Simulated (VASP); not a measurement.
# Li (Im-3m) in VASP: further runs, part 2 of 2

VASP 6.6.1.

## 3. Single point, PBE

INCAR

```
SYSTEM = Li
ALGO     = Normal         ! electronic algorithm
EDIFF    = 1E-7           ! SCF threshold, eV
ENCUT    = 520            ! plane-wave cutoff, eV
GGA      = PE             ! functional
ISIF     = 2              ! what is computed and relaxed
ISMEAR   = 1              ! smearing method
LASPH    = .True.         ! aspherical terms in the spheres
LCHARG   = .True.         ! write CHGCAR
LELF     = .True.         ! ELF
LREAL    = .False.        ! projectors in reciprocal space
LVHAR    = .True.       
LWAVE    = .False.        ! write WAVECAR
NBANDS   = 8              ! bands
NELM     = 80             ! most SCF steps
PREC     = Accurate       ! precision mode
SIGMA    = 0.01           ! smearing width, eV
```

KPOINTS

```
k-points
0
Gamma
  13 13 13
  0 0 0
```

POSCAR

```
Li
1.0
   -1.7154150880      1.7154150880      1.7154150880
    1.7154150880     -1.7154150880      1.7154150880
    1.7154150880      1.7154150880     -1.7154150880
Li
1
Direct
    0.0000000000      0.0000000000      0.0000000000
```

Potentials or basis: VASP PAW PBE potentials, release 64 (Li_sv).

On the command line:

```sh
$ cat potpaw_PBE.64/Li_sv/POTCAR > POTCAR
$ mpirun -np 1 vasp_std > vasp.out
```

OUTCAR:

```text
SYSTEM = Li
   EDIFF = 1E-7
   ENCUT = 520
   GGA = PE
   ISIF = 2
   ISMEAR = 1
   LASPH = .True.
   LREAL = .False.
   NELM = 80
   PREC = Accurate

 ion  position               nearest neighbor table
   1  0.000  0.000  0.000-

  LATTYP: Found a body centered cubic cell.
 ALAT       =     3.4308301760

  Lattice vectors:

 A1 = (  -1.7154150880,   1.7154150880,   1.7154150880)
 A2 = (   1.7154150880,  -1.7154150880,   1.7154150880)
 A3 = (   1.7154150880,   1.7154150880,  -1.7154150880)

Analysis of symmetry for initial positions (statically):
=====================================================================
 Subroutine PRICEL returns:
 Original cell was already a primitive cell.

 Routine SETGRP: Setting up the symmetry group for a
 body centered cubic supercell.

 Subroutine GETGRP returns: Found 48 space group operations
 (whereof 48 operations were pure point group operations)
 out of a pool of 48 trial point group operations.

The static configuration has the point symmetry O_h .

Analysis of symmetry for dynamics (positions and initial velocities):
=====================================================================
 Subroutine PRICEL returns:
 Original cell was already a primitive cell.

 Routine SETGRP: Setting up the symmetry group for a
 body centered cubic supercell.

 Subroutine GETGRP returns: Found 48 space group operations
 (whereof 48 operations were pure point group operations)
 out of a pool of 48 trial point group operations.

The dynamic configuration has the point symmetry O_h .

 Subroutine INISYM returns: Found 48 space group operations
 (whereof 48 operations are pure point group operations),
 and found     1 'primitive' translations

----------------------------------------------------------------------------------------

                                     Primitive cell
[... 105 lines left out ...]
   EFERMI_NEDOS =   21; number of points for ismear=-14 and -15
   IALGO  =     38    algorithm
   IMIX   =      4    mixing-type and parameters
     AMIX     =   0.40;   BMIX     =  1.00
     AMIX_MAG =   1.60;   BMIX_MAG =  1.00
  volume/ion in A,a.u.               =      20.19       136.26
  Fermi-wavevector in a.u.,A,eV,Ry     =   0.867080  1.638544 10.229246  0.751828
  Thomas-Fermi vector in A             =   1.985563
   LORBIT       =      0    0 simple, 1 ext, 2 COOP (PROOUT), +10 PAW based schemes
   GGA     = PE    functional components
   LHFCALC =     F    Hartree Fock is set to
   AEXX    =    0.0000 exact exchange contribution
   IVDW    =     0    specifies the selected vdW correction
   LEPSILON=     F    determine dielectric tensor
   LRPA    =     F    only Hartree local field effects (RPA)
 non-spin polarized calculation
 Methfessel and Paxton  Order N= 1 SIGMA  =   0.01
  energy-cutoff  :      520.00
  volume of cell :       20.19
 maximum number of plane-waves:       559
 NGX is ok and might be reduce to    24
   NGX = 11   NGY = 11   NGZ = 11

 number of electron       3.0000001 magnetization

 Free energy of the ion-electron system (eV)
  ---------------------------------------------------
  ext. energy  EPLUGINS =         0.00000000
  ---------------------------------------------------
  free energy    TOTEN  =        -1.90549238 eV

  energy without entropy =       -1.90547682  energy(sigma->0) =       -1.90548719

 E-fermi :   0.6645     XC(G=0):  -7.0536

 val. band max:        0.6588050420   @ k =  -0.3846   0.4615   0.0769
 cond. band min:       0.7054323284   @ k =   0.4615   0.0000   0.0000
 fundamental gap:      0.0466272863
 Fermi energy:         0.6645082244

 k-point     1 :       0.0000    0.0000    0.0000
  band No.  band energies     occupation
      1     -45.8866      2.00000
      2      -2.9293      2.00000
      3      15.2818      0.00000
      4      15.2818      0.00000
      5      15.2819      0.00000
      6      20.0611      0.00000
      7      20.0611      0.00000
      8      20.0612      0.00000
[... 243 lines left out ...]
 k-point    24 :       0.2308    0.0769    0.0769
  band No.  band energies     occupation
      1     -45.8723      2.00000
      2      -0.9142      2.00000
      3       7.7052      0.00000
      4      10.6637      0.00000
      5      11.1770      0.00000
      6      17.9789      0.00000
      7      18.6077      0.00000
      8      21.6269      0.00000

 [... further k-points ...]
[... 5 lines left out ...]
  --------------------------------------------------------------------------------------
  -------------------------------------------------------------------------------------
  Total       -0.0066631     -0.0066631     -0.0066631     -0.0000000      0.0000000     -0.0000000
  in kB       -0.5287136     -0.5287136     -0.5287136     -0.0000000      0.0000000     -0.0000000
  external PRESSURE =      -0.5287136 kB  Pullay stress =       0.0000000 kB

 VOLUME and BASIS-vectors are now :
 -----------------------------------------------------------------------------
  energy-cutoff  :      520.00
  volume of cell :       20.19
      direct lattice vectors                 reciprocal lattice vectors
    -1.715415088  1.715415088  1.715415088     0.000000000  0.291474643  0.291474643
     1.715415088 -1.715415088  1.715415088     0.291474643  0.000000000  0.291474643
     1.715415088  1.715415088 -1.715415088     0.291474643  0.291474643  0.000000000

 POSITION                                       TOTAL-FORCE (eV/Angst)
 -----------------------------------------------------------------------------------
      0.00000      0.00000      0.00000         0.000000      0.000000     -0.000000
 -----------------------------------------------------------------------------------
    total drift:                               -0.000000      0.000000     -0.000000

  FREE ENERGIE OF THE ION-ELECTRON SYSTEM (eV)
  ---------------------------------------------------
  free  energy   TOTEN  =        -1.9054923796 eV

  energy  without entropy=       -1.9054768213  energy(sigma->0) =       -1.90548719
```

OSZICAR:

```text
N       E                     dE             d eps       ncg     rms          rms(c)
DAV:   1     0.433740416588E-01    0.43374E-01   -0.70510E+02  1360   0.256E+02
DAV:   2    -0.188625420823E+01   -0.19296E+01   -0.18064E+01  2024   0.353E+01
DAV:   3    -0.190662198765E+01   -0.20368E-01   -0.20368E-01  1464   0.319E+00
DAV:   4    -0.190709569155E+01   -0.47370E-03   -0.47370E-03  2064   0.352E-01
DAV:   5    -0.190709787516E+01   -0.21836E-05   -0.21836E-05  1536   0.181E-02    0.211E-01
DAV:   6    -0.190599939751E+01    0.10985E-02   -0.30444E-04  2120   0.653E-02    0.120E-01
DAV:   7    -0.190549737314E+01    0.50202E-03   -0.71130E-04  2056   0.104E-01    0.281E-02
DAV:   8    -0.190549567047E+01    0.17027E-05   -0.64805E-06  1456   0.186E-02    0.117E-03
DAV:   9    -0.190549334381E+01    0.23267E-05   -0.34539E-07  2024   0.530E-03    0.355E-04
DAV:  10    -0.190549238815E+01    0.95566E-06   -0.19831E-08   840   0.100E-03    0.168E-04
DAV:  11    -0.190549237957E+01    0.85819E-08   -0.32494E-09   728   0.512E-04
   1 F= -.19054924E+01 E0= -.19054872E+01  d E =-.155583E-04
```

stdout:

```text
POSCAR found type information on POSCAR Li
 POSCAR found :  1 types and       1 ions
 scaLAPACK will be used
 LDA part: xc-table for (Slater+PW92), standard interpolation
 POSCAR, INCAR and KPOINTS ok, starting setup
 FFT: planning ... GRIDC
 FFT: planning ... GRID_SOFT
 FFT: planning ... GRID
 WAVECAR not read
 entering main loop
```

It took 8.4 s on 1 thread of Intel Xeon 6975P-C, shared host; peak memory 0.13 GiB.

What came out:

```yaml
Free_energy: -1.9055 eV
Band_gap_on_the_k_mesh: none (metal or under the smearing width)
```

Levels at points of the mesh, in eV from the Fermi level:
| k point | band 1 | band 2 | band 3 | band 4 | band 5 | band 6 |
| --- | --- | --- | --- | --- | --- | --- |
| (0.00, 0.00, 0.00) | -46.55 | -3.59 | 14.62 | 14.62 | 14.62 | 19.40 |

Caveat: the cutoff is under 1.25 times the usual one of these potentials, so pressure, stress and relaxed cells hold a basis-set (Pulay) error.

## 4. Single point, PBE

INCAR

```
PREC     = Accurate       # precision mode
ENCUT    = 520            # plane-wave cutoff, eV
EDIFF    = 1E-6           # SCF threshold, eV
ISMEAR   = 1              # smearing method
SIGMA    = 0.03           # smearing width, eV
LREAL    = F              # projectors in reciprocal space
LASPH    = T              # aspherical terms in the spheres
NELM     = 60             # most SCF steps
ALGO     = Normal         # electronic algorithm
ISIF     = 2              # what is computed and relaxed
LWAVE    = F              # write WAVECAR
LCHARG   = F              # write CHGCAR
GGA      = PE             # functional
NBANDS   = 8              # bands
```

KPOINTS

```
regular mesh
0
Gamma
  13 13 13
```

POSCAR is that of step 3.

On the command line:

```sh
$ cat potpaw_PBE.64/Li_sv/POTCAR > POTCAR
$ mpirun -np 1 vasp_std > vasp.out
```

It used 4.6 s of CPU time on 1 thread of Intel Xeon 6975P-C, with other jobs on the host, which was overloaded at the time.

The run converged. Its results:

```
Free energy            : -1.9055 eV
Band gap on the k mesh : none (metal or under the smearing width)
```

Levels at points of the mesh, in eV from the Fermi level:
```
           k point  band 1  band 2  band 3  band 4  band 5
(0.00, 0.00, 0.00)  -46.56   -3.61   14.61   14.61   14.61
```

Caveat: the cutoff is under 1.25 times the usual one of these potentials, so pressure, stress and relaxed cells hold a basis-set (Pulay) error.

## 5. Single point, PBE

INCAR

```
PREC = Accurate
ENCUT = 520
EDIFF = 1E-6
ISMEAR = 1
SIGMA = 0.1
LREAL = F
LASPH = T
NELM = 60
ALGO = Normal
ISIF = 2
LWAVE = F
LCHARG = T
GGA = PE
LELF = T
LVHAR = T
NBANDS = 8
```

KPOINTS

```
Automatic mesh
0
Gamma
  13 13 13
```

POSCAR is that of step 4.

Potentials or basis: VASP PAW PBE potentials, release 64 (Li_sv).

On the command line:

```sh
$ cat potpaw_PBE.64/Li_sv/POTCAR > POTCAR
$ mpirun -np 1 vasp_std > vasp.out
```

OUTCAR:

```text
PREC = Accurate
   ENCUT = 520
   EDIFF = 1E-6
   ISMEAR = 1
   LREAL = F
   LASPH = T
   NELM = 60
   ISIF = 2
   GGA = PE

 ion  position               nearest neighbor table
   1  0.000  0.000  0.000-

  LATTYP: Found a body centered cubic cell.
 ALAT       =     3.4308301760

  Lattice vectors:

 A1 = (  -1.7154150880,   1.7154150880,   1.7154150880)
 A2 = (   1.7154150880,  -1.7154150880,   1.7154150880)
 A3 = (   1.7154150880,   1.7154150880,  -1.7154150880)

Analysis of symmetry for initial positions (statically):
=====================================================================
 Subroutine PRICEL returns:
 Original cell was already a primitive cell.

 Routine SETGRP: Setting up the symmetry group for a
 body centered cubic supercell.

 Subroutine GETGRP returns: Found 48 space group operations
 (whereof 48 operations were pure point group operations)
 out of a pool of 48 trial point group operations.

The static configuration has the point symmetry O_h .

Analysis of symmetry for dynamics (positions and initial velocities):
=====================================================================
 Subroutine PRICEL returns:
 Original cell was already a primitive cell.

 Routine SETGRP: Setting up the symmetry group for a
 body centered cubic supercell.

 Subroutine GETGRP returns: Found 48 space group operations
 (whereof 48 operations were pure point group operations)
 out of a pool of 48 trial point group operations.

The dynamic configuration has the point symmetry O_h .

 Subroutine INISYM returns: Found 48 space group operations
 (whereof 48 operations are pure point group operations),
 and found     1 'primitive' translations

----------------------------------------------------------------------------------------

                                     Primitive cell

  volume of cell :      20.1915

  direct lattice vectors                    reciprocal lattice vectors
    -1.715415088  1.715415088  1.715415088     0.000000000  0.291474643  0.291474643
     1.715415088 -1.715415088  1.715415088     0.291474643  0.000000000  0.291474643
     1.715415088  1.715415088 -1.715415088     0.291474643  0.291474643  0.000000000

  length of vectors
     2.971186088  2.971186088  2.971186088     0.412207393  0.412207393  0.412207393

  position of ions in fractional coordinates (direct lattice)
     0.000000000  0.000000000  0.000000000

  ion indices of the primitive-cell ions
   primitive index   ion index
                 1           1

----------------------------------------------------------------------------------------

 KPOINTS: Automatic mesh

Automatic generation of k-mesh.
 Grid dimensions read from file:
 generate k-points for:   13   13   13

 Generating k-lattice:

  Cartesian coordinates                     Fractional coordinates (reciprocal lattice)
     0.000000000  0.022421126  0.022421126     0.076923077  0.000000000  0.000000000
     0.022421126  0.000000000  0.022421126     0.000000000  0.076923077  0.000000000
     0.022421126  0.022421126  0.000000000     0.000000000  0.000000000  0.076923077

  Length of vectors
     0.031708261  0.031708261  0.031708261

  Shift w.r.t. Gamma in fractional coordinates (k-lattice)
     0.000000000  0.000000000  0.000000000

 Subroutine IBZKPT returns following result:
 ===========================================

 Found     84 irreducible k-points:

 Following reciprocal coordinates:
            Coordinates               Weight
  0.000000  0.000000  0.000000      1.000000
  0.076923  0.000000  0.000000     12.000000
  0.153846  0.000000  0.000000     12.000000
  0.230769  0.000000  0.000000     12.000000
  0.307692  0.000000  0.000000     12.000000
  0.384615  0.000000  0.000000     12.000000
[... 16 lines left out ...]
  0.153846  0.076923  0.076923     24.000000
  0.230769  0.076923  0.076923     24.000000
 [... further k-points ...]
   k-points           NKPTS =     84   k-points in BZ     NKDIM =     84   number of bands    NBANDS=      8
   number of dos      NEDOS =    301   number of ions     NIONS =      1
   total plane-waves  NPLWV =  13824
   dimension x,y,z NGX =    24 NGY =   24 NGZ =   24
   dimension x,y,z NGXF=    48 NGYF=   48 NGZF=   48
   ions per type =               1
   NGX,Y,Z   is equivalent  to a cutoff of  13.43, 13.43, 13.43 a.u.
   NGXF,Y,Z  is equivalent  to a cutoff of  26.86, 26.86, 26.86 a.u.
 SYSTEM =  unknown system
   PREC   = accura    normal or accurate (medium, high low for compatibility)
   ISTART =      0    job   : 0-new  1-cont  2-samecut
   ICHARG =      2    charge: 1-file 2-atom 10-const
   ISPIN  =      1    spin polarized calculation?
   LNONCOLLINEAR =      F non collinear calculations
   LSORBIT =      F    spin-orbit coupling
   LASPH  =      T    aspherical Exc in radial PAW
   ENCUT  =  520.0 eV  38.22 Ry    6.18 a.u.   5.52  5.52  5.52*2*pi/ulx,y,z
   NELM   =     60;   NELMIN=  2; NELMDL= -5     # of ELM steps
   EDIFF  = 0.1E-05   stopping-criterion for ELM
   LREAL  =      F    real-space projection
   EDIFFG = 0.1E-04   stopping-criterion for IOM
   NSW    =      0    number of steps for IOM
   IBRION =     -1    ionic relax: 0-MD 1-quasi-New 2-CG
   NFREE  =      0    steps in history (QN), initial steepest desc. (CG)
   ISIF   =      2    stress and relaxation
   ISYM   =      2    0-nonsym 1-usesym 2-fastsym
   POTIM  = 0.5000    time-step for ionic-motion
   TEBEG  =    0.0;   TEEND  =   0.0 temperature during run
   PSTRESS=    0.0 pullay stress
   NELECT =       3.0000    total number of electrons
   NUPDOWN=      -1.0000    fix difference up-down
   EMIN   =  10.00;   EMAX   =-10.00  energy-range for DOS
   EFERMI =   0.00;   METHOD = LEGACY
   ISMEAR =     1;   SIGMA  =   0.10  broadening in eV -4-tet -1-fermi 0-gaus
   EFERMI_NEDOS =   21; number of points for ismear=-14 and -15
   IALGO  =     38    algorithm
   IMIX   =      4    mixing-type and parameters
     AMIX     =   0.40;   BMIX     =  1.00
     AMIX_MAG =   1.60;   BMIX_MAG =  1.00
  volume/ion in A,a.u.               =      20.19       136.26
  Fermi-wavevector in a.u.,A,eV,Ry     =   0.867080  1.638544 10.229246  0.751828
  Thomas-Fermi vector in A             =   1.985563
   LORBIT       =      0    0 simple, 1 ext, 2 COOP (PROOUT), +10 PAW based schemes
   GGA     = PE    functional components
   LHFCALC =     F    Hartree Fock is set to
   AEXX    =    0.0000 exact exchange contribution
   IVDW    =     0    specifies the selected vdW correction
   LEPSILON=     F    determine dielectric tensor
   LRPA    =     F    only Hartree local field effects (RPA)
 non-spin polarized calculation
 Methfessel and Paxton  Order N= 1 SIGMA  =   0.10
  energy-cutoff  :      520.00
  volume of cell :       20.19
 maximum number of plane-waves:       559
 NGX is ok and might be reduce to    24
   NGX = 11   NGY = 11   NGZ = 11

 number of electron       3.0000001 magnetization

 Free energy of the ion-electron system (eV)
  ---------------------------------------------------
  ext. energy  EPLUGINS =         0.00000000
  ---------------------------------------------------
  free energy    TOTEN  =        -1.90562005 eV

  energy without entropy =       -1.90561776  energy(sigma->0) =       -1.90561928

 E-fermi :   0.6952     XC(G=0):  -7.0536

 val. band max:        0.6588334168   @ k =  -0.3846   0.4615   0.0769
 cond. band min:       0.7054598786   @ k =   0.4615   0.0000   0.0000
 fundamental gap:      0.0466264618
 Fermi energy:         0.6952006438

 k-point     1 :       0.0000    0.0000    0.0000
  band No.  band energies     occupation
      1     -45.8869      2.00000
      2      -2.9293      2.00000
      3      15.2819      0.00000
      4      15.2819      0.00000
      5      15.2819      0.00000
      6      20.0612      0.00000
      7      20.0612      0.00000
      8      20.0612      0.00000
[... 243 lines left out ...]
 k-point    24 :       0.2308    0.0769    0.0769
  band No.  band energies     occupation
      1     -45.8725      2.00000
      2      -0.9142      2.00000
      3       7.7053      0.00000
      4      10.6637      0.00000
      5      11.1771      0.00000
      6      17.9790      0.00000
      7      18.6078      0.00000
      8      21.6269      0.00000

 [... further k-points ...]
[... 5 lines left out ...]
  --------------------------------------------------------------------------------------
  -------------------------------------------------------------------------------------
  Total       -0.0074694     -0.0074694     -0.0074694      0.0000000      0.0000000      0.0000000
  in kB       -0.5926901     -0.5926901     -0.5926901      0.0000000      0.0000000      0.0000000
  external PRESSURE =      -0.5926901 kB  Pullay stress =       0.0000000 kB

 VOLUME and BASIS-vectors are now :
 -----------------------------------------------------------------------------
  energy-cutoff  :      520.00
  volume of cell :       20.19
      direct lattice vectors                 reciprocal lattice vectors
    -1.715415088  1.715415088  1.715415088     0.000000000  0.291474643  0.291474643
     1.715415088 -1.715415088  1.715415088     0.291474643  0.000000000  0.291474643
     1.715415088  1.715415088 -1.715415088     0.291474643  0.291474643  0.000000000

 POSITION                                       TOTAL-FORCE (eV/Angst)
 -----------------------------------------------------------------------------------
      0.00000      0.00000      0.00000         0.000000     -0.000000      0.000000
 -----------------------------------------------------------------------------------
    total drift:                                0.000000      0.000000     -0.000000

  FREE ENERGIE OF THE ION-ELECTRON SYSTEM (eV)
  ---------------------------------------------------
  free  energy   TOTEN  =        -1.9056200451 eV

  energy  without entropy=       -1.9056177611  energy(sigma->0) =       -1.90561928
```

It used 5.3 s of CPU time on 1 thread of Intel Xeon 6975P-C, on a shared host, which was overloaded at the time.

What came out:

* Free energy: -1.9056 eV
* Band gap on the k mesh: none (metal or under the smearing width)

Caveat: the cutoff is under 1.25 times the usual one of these potentials, so pressure, stress and relaxed cells hold a basis-set (Pulay) error.

## 6. Summary

```csv
smearing,gap on the mesh (eV)
gaussian 1 eV,none
methfessel-paxton 0.01 eV,none
methfessel-paxton 0.03 eV,none
methfessel-paxton 0.1 eV,none
```

Alike in all rows: task single point; level PBE; potentials or basis VASP PAW PBE potentials, release 64 (Li_sv); no spin polarisation; cell as given; k mesh 13 × 13 × 13; cutoff (eV) 520.

Every run on the cell as given and a fine mesh finds a metal.

Caveats: the cutoff is under 1.25 times the usual one of these potentials, so pressure, stress and relaxed cells hold a basis-set (Pulay) error.

Total energies depend on the potentials used, so only differences within one code and one set of settings carry meaning.
